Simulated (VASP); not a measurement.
The system is NaTaO2.

```xyz
4
Lattice="3.0136 -1.5636 0.0000 3.0136 1.5636 0.0000 -1.5332 0.0000 6.1629" Properties=species:S:1:pos:R:3 pbc="T T T"
Na    0.0000    0.0000    0.0000
Ta    2.2470    0.0000    3.0815
O     2.3291    0.0000    5.0538
O     2.1648    0.0000    1.1092
```

The cell was built by a generator and needn't be a form met in nature.

```yaml
Program: VASP 6.6.1
Task: relaxation of cell and atoms
Functional: PBE
Potentials_or_basis: VASP PAW PBE potentials, release 64 (Na_pv, Ta_pv, O)
Cutoff: 520 eV
k_mesh: 6 × 6 × 3
Occupations: gaussian, width 0.15 eV
Spin: no spin polarisation
```

At the start: pressure -4.3 GPa; volume 14.52 Å³/atom.

Q: How do energy, volume and symmetry change on relaxing?

A: Over 23 steps the energy falls by 272.5 meV/atom and the volume is 15.28 Å³/atom (+5.2 %); space group R-3m (No. 166, to 0.05 Å).

The path:
| step | energy change (eV) | largest force (eV/Å) | pressure (GPa) | volume (Å³) |
| --- | --- | --- | --- | --- |
| 1 | 0.0000 | 4.8396 | -4.26 | 58.08 |
| 2 | 6.1522 | 27.3791 | 87.09 | 54.43 |
| 3 | -0.2475 | 3.9116 | -0.21 | 57.62 |
| 4 | -0.4580 | 2.5725 | 2.77 | 57.29 |
| 5 | -0.5361 | 0.8519 | 8.16 | 56.93 |
| 6 | -0.8988 | 0.2328 | 0.99 | 61.57 |
| 7 | -0.9461 | 0.0476 | -2.00 | 65.07 |
| 8 | -0.9480 | 0.0184 | -2.10 | 64.63 |
| 9 | -1.0005 | 1.3581 | -5.24 | 63.41 |
| 10 | -1.0021 | 1.1331 | -5.05 | 63.62 |
| 11 | -1.0392 | 0.8950 | -3.58 | 62.59 |
| 12 | -1.0820 | 0.1427 | 1.37 | 59.53 |
| 13 | -1.0827 | 0.1878 | 0.79 | 59.79 |
| 14 | -1.0827 | 0.2229 | 0.57 | 59.92 |
| 15 | -1.0843 | 0.1578 | 0.50 | 60.04 |
| 16 | -1.0871 | 0.0492 | 1.26 | 60.37 |
| 17 | -1.0846 | 0.4212 | 1.26 | 61.05 |
| 18 | -1.0873 | 0.2068 | 0.77 | 60.66 |
| 19 | -1.0875 | 0.1508 | 0.97 | 60.57 |
| 20 | -1.0883 | 0.1153 | 0.42 | 60.68 |
| 21 | -1.0894 | 0.0598 | 0.18 | 60.87 |
| 22 | -1.0899 | 0.0532 | -0.71 | 61.26 |
| 23 | -1.0899 | 0.0195 | -0.12 | 61.11 |

Final structure:
```xyz
4
Lattice="2.8345 -1.6338 -0.1134 2.8345 1.6338 -0.1134 -1.6390 0.0000 6.6637" Properties=species:S:1:pos:R:3 pbc="T T T"
Na    0.0000    0.0000    0.0000
Ta    2.0150    0.0000    3.2184
O     2.0910    0.0000    5.0747
O     1.9389    0.0000    1.3621
```

Caveat: the k mesh is coarse (spacing up to 0.38 Å⁻¹), so the values aren't converged.

Time and hardware: the PBE cell relaxation behind this (4 atoms in its input) took 95 s of wall time on 2 MPI ranks of Intel Xeon Platinum 8488C (Sapphire Rapids). Launch command: `mpirun -np 2 vasp_std > vasp.out`. The host was shared with other jobs, which can slow a run.
